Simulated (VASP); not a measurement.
All values below come from PBE GGA, VASP's PBE PAW potentials (set 64) (plane waves; VASP).

VASP ran on this input.

KPOINTS:
```
Automatic
0
Gamma
 8 8 8
```

POSCAR:
```
SrS
1
    0.0000000000     3.0311700771     2.9402349748
    2.9402349748     0.0000000000     2.9402349748
    2.9402349748     3.0311700771     0.0000000000
Sr S
1 1
Direct
  0.0000000000   0.0000000000   0.0000000000
  0.5000000000   0.5000000000   0.5000000000
```

### INCAR
```
# general
SYSTEM  = SrS
PREC    = Accurate
ENCUT   = 480
LREAL   = .FALSE.
LASPH   = .TRUE.

# electronic loop
EDIFF   = 1E-7
NELM    = 100
ALGO    = Normal
LMAXMIX = 4

# smearing
ISMEAR  = 0
SIGMA   = 0.05

# functional
GGA     = PE

# ions
ISIF    = 2

# output
LWAVE   = .FALSE.
LCHARG  = .FALSE.
```

POTCAR, in this order: Sr_sv S (PBE.64 set). Program: vasp_std.

What VASP printed:

### OUTCAR
```
 ion  position               nearest neighbor table
   1  0.000  0.000  0.000-   2 2.94   2 2.94   2 2.94   2 2.94   2 3.03   2 3.03
   2  0.500  0.500  0.500-   1 2.94   1 2.94   1 2.94   1 2.94   1 3.03   1 3.03
  LATTYP: Found a body centered tetragonal cell.
 ALAT       =     4.1581201779
 C/A-ratio  =     1.4579521262
 Subroutine PRICEL returns:
 Original cell was already a primitive cell.
 Subroutine GETGRP returns: Found 16 space group operations
The static configuration has the point symmetry D_4h.
The dynamic configuration has the point symmetry D_4h.
 Subroutine INISYM returns: Found 16 space group operations
 Subroutine IBZKPT returns following result:
 Found     59 irreducible k-points:

 Following reciprocal coordinates:
            Coordinates               Weight
  0.000000  0.000000  0.000000      1.000000
  0.125000  0.000000 -0.000000      8.000000
  0.250000  0.000000 -0.000000      8.000000
  0.375000  0.000000  0.000000      8.000000
  0.500000  0.000000 -0.000000      4.000000
  0.125000  0.125000  0.000000      4.000000
  0.250000  0.125000  0.000000     16.000000
  0.375000  0.125000  0.000000     16.000000
  0.500000  0.125000  0.000000     16.000000
 -0.375000  0.125000  0.000000     16.000000
 -0.250000  0.125000 -0.000000     16.000000
 -0.125000  0.125000  0.000000      8.000000
  0.250000  0.250000  0.000000      4.000000
  0.375000  0.250000 -0.000000     16.000000
  0.500000  0.250000  0.000000     16.000000
 -0.375000  0.250000  0.000000     16.000000
 -0.250000  0.250000  0.000000      8.000000
  0.375000  0.375000  0.000000      4.000000
  0.500000  0.375000 -0.000000     16.000000
 -0.375000  0.375000 -0.000000      8.000000
  0.500000  0.500000  0.000000      2.000000
  0.125000  0.000000  0.125000      2.000000
  0.250000  0.000000  0.125000      8.000000
  0.375000  0.000000  0.125000      8.000000
  0.500000  0.000000  0.125000      8.000000
 -0.375000  0.000000  0.125000      8.000000
 -0.250000  0.000000  0.125000      8.000000
 -0.125000  0.000000  0.125000      4.000000
  0.375000  0.250000  0.125000      8.000000
  0.500000  0.250000  0.125000     16.000000
 -0.375000  0.250000  0.125000      8.000000
  0.250000  0.375000  0.125000      8.000000
  0.500000  0.375000  0.125000      8.000000
 -0.375000  0.375000  0.125000     16.000000
 -0.250000  0.375000  0.125000      8.000000
  0.250000  0.500000  0.125000     16.000000
  0.375000  0.500000  0.125000      8.000000
 -0.375000  0.500000  0.125000      4.000000
  0.250000 -0.375000  0.125000     16.000000
  0.375000 -0.375000  0.125000     16.000000
   k-points           NKPTS =     59   k-points in BZ     NKDIM =     59   number of bands    NBANDS=     12
   number of dos      NEDOS =    301   number of ions     NIONS =      2
   total plane-waves  NPLWV =  27000
   dimension x,y,z NGX =    30 NGY =   30 NGZ =   30
   dimension x,y,z NGXF=    60 NGYF=   60 NGZF=   60
   ions per type =               1   1
   PREC   = accura    normal or accurate (medium, high low for compatibility)
   ISTART =      0    job   : 0-new  1-cont  2-samecut
   ICHARG =      2    charge: 1-file 2-atom 10-const
   ISPIN  =      1    spin polarized calculation?
   LNONCOLLINEAR =      F non collinear calculations
   LSORBIT =      F    spin-orbit coupling
   INIWAV =      1    electr: 0-lowe 1-rand  2-diag
   ENCUT  =  480.0 eV  35.28 Ry    5.94 a.u.   7.54  7.43  7.54*2*pi/ulx,y,z
   NELM   =    100;   NELMIN=  2; NELMDL= -5     # of ELM steps
   EDIFF  = 0.1E-06   stopping-criterion for ELM
   LREAL  =      F    real-space projection
   NLSPLINE    = F    spline interpolate recip. space projectors
...
```

### OSZICAR
```
       N       E                     dE             d eps       ncg     rms          rms(c)
DAV:   1     0.699766803601E+02    0.69977E+02   -0.73307E+03  1416   0.114E+03
DAV:   2    -0.631293543593E+01   -0.76290E+02   -0.70760E+02  1836   0.211E+02
DAV:   3    -0.102488979089E+02   -0.39360E+01   -0.39106E+01  1888   0.459E+01
DAV:   4    -0.103990895298E+02   -0.15019E+00   -0.15008E+00  2216   0.828E+00
DAV:   5    -0.104008572492E+02   -0.17677E-02   -0.17675E-02  1848   0.909E-01    0.175E+01
DAV:   6    -0.100119945532E+02    0.38886E+00   -0.87817E-01  1668   0.510E+00    0.119E+01
DAV:   7    -0.100170594230E+02   -0.50649E-02   -0.35988E-01  2120   0.386E+00    0.351E+00
DAV:   8    -0.100157184799E+02    0.13409E-02   -0.54718E-02  1692   0.140E+00    0.558E-01
DAV:   9    -0.100157900216E+02   -0.71542E-04   -0.22860E-03  1820   0.348E-01    0.208E-01
DAV:  10    -0.100162647587E+02   -0.47474E-03   -0.46492E-04  1692   0.164E-01    0.314E-02
DAV:  11    -0.100162979265E+02   -0.33168E-04   -0.47977E-05  1956   0.484E-02    0.186E-02
DAV:  12    -0.100163051164E+02   -0.71899E-05   -0.10048E-05  1752   0.252E-02    0.144E-02
DAV:  13    -0.100163052934E+02   -0.17697E-06   -0.67644E-07  2104   0.568E-03    0.766E-03
DAV:  14    -0.100163050336E+02    0.25977E-06   -0.47395E-07  1800   0.436E-03    0.187E-03
DAV:  15    -0.100163050789E+02   -0.45310E-07   -0.27310E-08  1172   0.138E-03
   1 F= -.10016305E+02 E0= -.10016305E+02  d E =-.407776E-12
```

### OUTCAR
```
------------------------ aborting loop because EDIFF is reached ----------------------------------------
  FORCE on cell =-STRESS in cart. coord.  units (eV):
  Direction    XX          YY          ZZ          XY          YZ          ZX
  --------------------------------------------------------------------------------------
  Total        1.5290347      0.3836250      1.5290347      0.0000000     -0.0000000      0.0000000
  in kB       46.7437486     11.7277059     46.7437486      0.0000000     -0.0000000      0.0000000
  external PRESSURE =      35.0717344 kB  Pullay stress =       0.0000000 kB
  volume of cell :       52.41
      direct lattice vectors                 reciprocal lattice vectors
     0.000000000  3.031170077  2.940234975    -0.170054436  0.164952803  0.170054436
     2.940234975  0.000000000  2.940234975     0.170054436 -0.164952803  0.170054436
     2.940234975  3.031170077  0.000000000     0.170054436  0.164952803 -0.170054436
 POSITION                                       TOTAL-FORCE (eV/Angst)
 -----------------------------------------------------------------------------------
      0.00000      0.00000      0.00000         0.000000      0.000000      0.000000
      2.94023      3.03117      2.94023         0.000000     -0.000000      0.000000
 -----------------------------------------------------------------------------------
    total drift:                               -0.000000      0.000000      0.000000
  FREE ENERGIE OF THE ION-ELECTRON SYSTEM (eV)
  ---------------------------------------------------
  free  energy   TOTEN  =       -10.0163050789 eV

  energy  without entropy=      -10.0163050789  energy(sigma->0) =      -10.01630508
```
(Selected blocks of OUTCAR.)

OUTCAR:
```
 val. band max:        2.1449245500   @ k =   0.0000   0.0000   0.0000

 cond. band min:       4.4860014276   @ k =   0.5000   0.5000   0.0000


 Fermi energy:         2.3652355468

 k-point     1 :       0.0000    0.0000    0.0000
  band No.  band energies     occupation
      1     -31.2122      2.00000
      2     -13.1764      2.00000
      3     -13.1711      2.00000
      4     -13.1711      2.00000
      5      -8.7937      2.00000
      6       2.0758      2.00000
      7       2.1449      2.00000
      8       2.1449      2.00000
      9       5.9620      0.00000
     10       6.3606      0.00000
     11       6.6049      0.00000
     12       6.6049      0.00000

 k-point     2 :       0.1250    0.0000   -0.0000
  band No.  band energies     occupation
      1     -31.2089      2.00000
      2     -13.2499      2.00000
      3     -13.1800      2.00000
      4     -13.1737      2.00000
      5      -8.6580      2.00000
      6       1.5566      2.00000
      7       1.8801      2.00000
      8       1.9159      2.00000
      9       6.3550      0.00000
     10       6.6867      0.00000
     11       6.8438      0.00000
     12       6.8582      0.00000

 k-point     3 :       0.2500    0.0000   -0.0000
  band No.  band energies     occupation
      1     -31.2009      2.00000
      2     -13.4227      2.00000
      3     -13.1924      2.00000
      4     -13.1798      2.00000
      5      -8.3350      2.00000
      6       0.5591      2.00000
      7       1.4415      2.00000
      8       1.4607      2.00000
      9       6.5694      0.00000
     10       7.4595      0.00000
     11       7.5548      0.00000
     12       8.0986      0.00000

 k-point     4 :       0.3750    0.0000    0.0000
  band No.  band energies     occupation
      1     -31.1929      2.00000
      2     -13.5800      2.00000
      3     -13.2046      2.00000
      4     -13.1859      2.00000
      5      -8.0117      2.00000
      6      -0.2255      2.00000
...
```

The compound is SrS in the rock salt structure. This cell was strained or had an atom moved on purpose.
